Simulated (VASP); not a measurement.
# NaTe (F-43m) in VASP: single point with PBE

Aim: the single point of NaTe with PBE.

Everything below comes from runs of VASP 6.6.1. Logs are shortened: lines on timing, memory, paths and dates and some standing lists are left out, and cuts for length are marked.

**1. The cell of the first run**

It takes space group F-43m (No. 216, cubic). Conventional cell: a = 6.059 Å, b = 6.059 Å, c = 6.059 Å, α = 90.00°, β = 90.00°, γ = 90.00°. Within 3.5 Å of Na (site symmetry -43m) lie 4 Te at 2.62 Å. Te (site symmetry -43m) has 4 Na at 2.62 Å within 3.5 Å.

**2. Single point, PBE**

The input, INCAR:

```
  PREC = Accurate
  ENCUT = 500
  EDIFF = 1E-6
  ISMEAR = -1
  SIGMA = 0.0749
  LREAL = F
  LASPH = T
  NELM = 120
  ALGO = Normal
  ISIF = 2
  LWAVE = F
  LCHARG = F
  GGA = PE
  NBANDS = 14
  GGA_COMPAT = F
```

The input, KPOINTS:

```
regular mesh
0
Gamma
  10 10 10
```

The input, POSCAR:

```
NaTe
1.0
    0.0000000000      3.0294820000      3.0294820000
    3.0294820000      0.0000000000      3.0294820000
    3.0294820000      3.0294820000      0.0000000000
Na Te
1 1
Direct
    0.0000000000      0.0000000000      0.0000000000
    0.2500000000      0.2500000000      0.2500000000
```

Potentials or basis: VASP PAW PBE potentials, release 64 (Na_pv, Te).

The run is started by

```console
cat potpaw_PBE.64/Na_pv/POTCAR potpaw_PBE.64/Te/POTCAR > POTCAR
mpirun -np 1 vasp_std > vasp.out
```

OUTCAR:

```text
PREC = Accurate
   ENCUT = 500
   EDIFF = 1E-6
   ISMEAR = -1
   LREAL = F
   LASPH = T
   NELM = 120
   ISIF = 2
   GGA = PE

 ion  position               nearest neighbor table
   1  0.000  0.000  0.000-   2 2.62   2 2.62   2 2.62   2 2.62
   2  0.250  0.250  0.250-   1 2.62   1 2.62   1 2.62   1 2.62

  LATTYP: Found a face centered cubic cell.
 ALAT       =     6.0589640000

  Lattice vectors:

 A1 = (   0.0000000000,   3.0294820000,   3.0294820000)
 A2 = (   3.0294820000,   0.0000000000,   3.0294820000)
 A3 = (   3.0294820000,   3.0294820000,   0.0000000000)

Analysis of symmetry for initial positions (statically):
=====================================================================
 Subroutine PRICEL returns:
 Original cell was already a primitive cell.

 Routine SETGRP: Setting up the symmetry group for a
 face centered cubic supercell.

 Subroutine GETGRP returns: Found 24 space group operations
 (whereof 24 operations were pure point group operations)
 out of a pool of 48 trial point group operations.

The static configuration has the point symmetry T_d .

Analysis of symmetry for dynamics (positions and initial velocities):
=====================================================================
 Subroutine PRICEL returns:
 Original cell was already a primitive cell.

 Routine SETGRP: Setting up the symmetry group for a
 face centered cubic supercell.

 Subroutine GETGRP returns: Found 24 space group operations
 (whereof 24 operations were pure point group operations)
 out of a pool of 48 trial point group operations.

The dynamic configuration has the point symmetry T_d .

 Subroutine INISYM returns: Found 24 space group operations
 (whereof 24 operations are pure point group operations),
 and found     1 'primitive' translations

----------------------------------------------------------------------------------------

                                     Primitive cell

  volume of cell :      55.6077

  direct lattice vectors                    reciprocal lattice vectors
     0.000000000  3.029482000  3.029482000    -0.165044717  0.165044717  0.165044717
     3.029482000  0.000000000  3.029482000     0.165044717 -0.165044717  0.165044717
     3.029482000  3.029482000  0.000000000     0.165044717  0.165044717 -0.165044717

  length of vectors
     4.284334531  4.284334531  4.284334531     0.285865836  0.285865836  0.285865836

  position of ions in fractional coordinates (direct lattice)
     0.000000000  0.000000000  0.000000000
     0.250000000  0.250000000  0.250000000

  ion indices of the primitive-cell ions
   primitive index   ion index
                 1           1
                 2           2

----------------------------------------------------------------------------------------

 KPOINTS: regular mesh

Automatic generation of k-mesh.
 Grid dimensions read from file:
 generate k-points for:   10   10   10

 Generating k-lattice:

  Cartesian coordinates                     Fractional coordinates (reciprocal lattice)
    -0.016504472  0.016504472  0.016504472     0.100000000  0.000000000  0.000000000
     0.016504472 -0.016504472  0.016504472     0.000000000  0.100000000  0.000000000
     0.016504472  0.016504472 -0.016504472     0.000000000  0.000000000  0.100000000

  Length of vectors
     0.028586584  0.028586584  0.028586584

  Shift w.r.t. Gamma in fractional coordinates (k-lattice)
     0.000000000  0.000000000  0.000000000

 Subroutine IBZKPT returns following result:
 ===========================================

 Found     47 irreducible k-points:

 Following reciprocal coordinates:
            Coordinates               Weight
  0.000000  0.000000  0.000000      1.000000
  0.100000  0.000000  0.000000      8.000000
  0.200000  0.000000  0.000000      8.000000
  0.300000  0.000000  0.000000      8.000000
  0.400000  0.000000  0.000000      8.000000
  0.500000  0.000000  0.000000      4.000000
[... 16 lines left out ...]
  0.300000  0.300000  0.000000      6.000000
  0.400000  0.300000  0.000000     24.000000
 [... further k-points ...]
   k-points           NKPTS =     47   k-points in BZ     NKDIM =     47   number of bands    NBANDS=     14
   number of dos      NEDOS =    301   number of ions     NIONS =      2
   total plane-waves  NPLWV =  32768
   dimension x,y,z NGX =    32 NGY =   32 NGZ =   32
   dimension x,y,z NGXF=    64 NGYF=   64 NGZF=   64
   ions per type =               1   1
   NGX,Y,Z   is equivalent  to a cutoff of  12.42, 12.42, 12.42 a.u.
   NGXF,Y,Z  is equivalent  to a cutoff of  24.83, 24.83, 24.83 a.u.
 SYSTEM =  unknown system
   PREC   = accura    normal or accurate (medium, high low for compatibility)
   ISTART =      0    job   : 0-new  1-cont  2-samecut
   ICHARG =      2    charge: 1-file 2-atom 10-const
   ISPIN  =      1    spin polarized calculation?
   LNONCOLLINEAR =      F non collinear calculations
   LSORBIT =      F    spin-orbit coupling
   LASPH  =      T    aspherical Exc in radial PAW
   ENCUT  =  500.0 eV  36.75 Ry    6.06 a.u.   7.81  7.81  7.81*2*pi/ulx,y,z
   NELM   =    120;   NELMIN=  2; NELMDL= -5     # of ELM steps
   EDIFF  = 0.1E-05   stopping-criterion for ELM
   LREAL  =      F    real-space projection
   EDIFFG = 0.1E-04   stopping-criterion for IOM
   NSW    =      0    number of steps for IOM
   IBRION =     -1    ionic relax: 0-MD 1-quasi-New 2-CG
   NFREE  =      0    steps in history (QN), initial steepest desc. (CG)
   ISIF   =      2    stress and relaxation
   ISYM   =      2    0-nonsym 1-usesym 2-fastsym
   POTIM  = 0.5000    time-step for ionic-motion
   TEBEG  =    0.0;   TEEND  =   0.0 temperature during run
   PSTRESS=    0.0 pullay stress
   NELECT =      13.0000    total number of electrons
   NUPDOWN=      -1.0000    fix difference up-down
   EMIN   =  10.00;   EMAX   =-10.00  energy-range for DOS
   EFERMI =   0.00;   METHOD = LEGACY
   ISMEAR =    -1;   SIGMA  =   0.07  broadening in eV -4-tet -1-fermi 0-gaus
   EFERMI_NEDOS =   21; number of points for ismear=-14 and -15
   IALGO  =     38    algorithm
   IMIX   =      4    mixing-type and parameters
     AMIX     =   0.40;   BMIX     =  1.00
     AMIX_MAG =   1.60;   BMIX_MAG =  1.00
  volume/ion in A,a.u.               =      27.80       187.63
  Fermi-wavevector in a.u.,A,eV,Ry     =   1.008504  1.905796 13.838215  1.017080
  Thomas-Fermi vector in A             =   2.141375
   LORBIT       =      0    0 simple, 1 ext, 2 COOP (PROOUT), +10 PAW based schemes
   GGA     = PE    functional components
   LHFCALC =     F    Hartree Fock is set to
   AEXX    =    0.0000 exact exchange contribution
   IVDW    =     0    specifies the selected vdW correction
   LEPSILON=     F    determine dielectric tensor
   LRPA    =     F    only Hartree local field effects (RPA)
 non-spin polarized calculation
  energy-cutoff  :      500.00
  volume of cell :       55.61
 maximum number of plane-waves:      1428
   NGX = 15   NGY = 15   NGZ = 15

 number of electron      12.9999994 magnetization

 Free energy of the ion-electron system (eV)
  ---------------------------------------------------
  ext. energy  EPLUGINS =         0.00000000
  ---------------------------------------------------
  free energy    TOTEN  =        -3.72955610 eV

  energy without entropy =       -3.67596629  energy(sigma->0) =       -3.70276119

 E-fermi :   2.7277     XC(G=0):  -8.4774

 val. band max:        2.7194197824   @ k =   0.4000   0.1000   0.0000
 cond. band min:       2.7364317266   @ k =   0.1000   0.0000   0.0000
 fundamental gap:      0.0170119443
 Fermi energy:         2.7276675260

 k-point     1 :       0.0000    0.0000    0.0000
  band No.  band energies     occupation
      1     -19.9158      2.00000
      2     -19.9158      2.00000
      3     -19.9158      2.00000
      4      -7.7460      2.00000
      5       3.2029      0.00351
      6       3.2029      0.00351
      7       3.2029      0.00351
      8       7.3793      0.00000
      9      10.6430      0.00000
     10      10.6430      0.00000
     11      10.6430      0.00000
     12      12.6636      0.00000
     13      12.6636      0.00000
     14      14.4030      0.00000

 k-point     2 :       0.1000    0.0000    0.0000
  band No.  band energies     occupation
      1     -19.9184      2.00000
      2     -19.9161      2.00000
      3     -19.9161      2.00000
      4      -7.6831      2.00000
      5       2.7364      0.94156
      6       3.1679      0.00559
      7       3.1679      0.00559
      8       7.8087      0.00000
      9      10.5462      0.00000
     10      10.7620      0.00000
     11      10.7620      0.00000
     12      12.2514      0.00000
     13      12.2514      0.00000
     14      14.0765      0.00000

 k-point     3 :       0.2000    0.0000    0.0000
  band No.  band energies     occupation
      1     -19.9253      2.00000
      2     -19.9170      2.00000
      3     -19.9170      2.00000
      4      -7.5099      2.00000
      5       1.7887      1.99999
      6       3.0800      0.01795
      7       3.0800      0.01795
      8       8.4082      0.00000
      9      10.6797      0.00000
     10      10.7786      0.00000
     11      10.7786      0.00000
     12      12.0737      0.00000
     13      12.0737      0.00000
     14      13.5384      0.00000
[... 324 lines left out ...]
 k-point    23 :       0.3000    0.3000    0.0000
  band No.  band energies     occupation
      1     -19.9347      2.00000
      2     -19.9213      2.00000
      3     -19.9213      2.00000
      4      -7.1183      2.00000
      5       1.0477      2.00000
      6       2.4343      1.96097
      7       2.4343      1.96097
      8       7.5968      0.00000
      9       8.7856      0.00000
     10      12.4615      0.00000
     11      12.8605      0.00000
     12      12.8605      0.00000
     13      13.9177      0.00000
     14      16.8598      0.00000

 k-point    24 :       0.4000    0.3000    0.0000
  band No.  band energies     occupation
      1     -19.9388      2.00000
      2     -19.9229      2.00000
      3     -19.9223      2.00000
      4      -6.9521      2.00000
      5       0.6956      2.00000
      6       2.1674      1.99887
      7       2.3336      1.98967
      8       7.3138      0.00000
      9       8.7925      0.00000
     10      12.4930      0.00000
     11      12.7818      0.00000
     12      14.2790      0.00000
     13      14.9634      0.00000
     14      16.6345      0.00000

 [... further k-points ...]

------------------------ aborting loop because EDIFF is reached ----------------------------------------

  FORCE on cell =-STRESS in cart. coord.  units (eV):
  Direction    XX          YY          ZZ          XY          YZ          ZX
  --------------------------------------------------------------------------------------
  -------------------------------------------------------------------------------------
  Total        5.2263635      5.2263635      5.2263635      0.0000000      0.0000000     -0.0000000
  in kB      150.5826974    150.5826974    150.5826974      0.0000000      0.0000000     -0.0000000
  external PRESSURE =     150.5826974 kB  Pullay stress =       0.0000000 kB

 VOLUME and BASIS-vectors are now :
 -----------------------------------------------------------------------------
  energy-cutoff  :      500.00
  volume of cell :       55.61
      direct lattice vectors                 reciprocal lattice vectors
     0.000000000  3.029482000  3.029482000    -0.165044717  0.165044717  0.165044717
     3.029482000  0.000000000  3.029482000     0.165044717 -0.165044717  0.165044717
     3.029482000  3.029482000  0.000000000     0.165044717  0.165044717 -0.165044717

 POSITION                                       TOTAL-FORCE (eV/Angst)
 -----------------------------------------------------------------------------------
      0.00000      0.00000      0.00000        -0.000000     -0.000000     -0.000000
      1.51474      1.51474      1.51474         0.000000      0.000000      0.000000
 -----------------------------------------------------------------------------------
    total drift:                                0.000000      0.000000      0.000000

  FREE ENERGIE OF THE ION-ELECTRON SYSTEM (eV)
  ---------------------------------------------------
  free  energy   TOTEN  =        -3.7295561014 eV

  energy  without entropy=       -3.6759662870  energy(sigma->0) =       -3.70276119
```

Run time: 29 s. Hardware: 1 thread of Intel Xeon 8259CL, shared host; peak memory 0.19 GiB.

Results:

| Property | Result |
| --- | --- |
| Free energy | -3.7296 eV |
| Pressure | 15.1 GPa |
| Band gap on the k mesh | zero (an odd number of electrons rules out a gap without spin polarisation) |

Caveat: the cell stands under pressure; spin-orbit coupling is left out, which moves the levels of the heavy elements; an odd number of electrons without spin polarisation forces a metal; a magnetic or distorted state may lie lower.
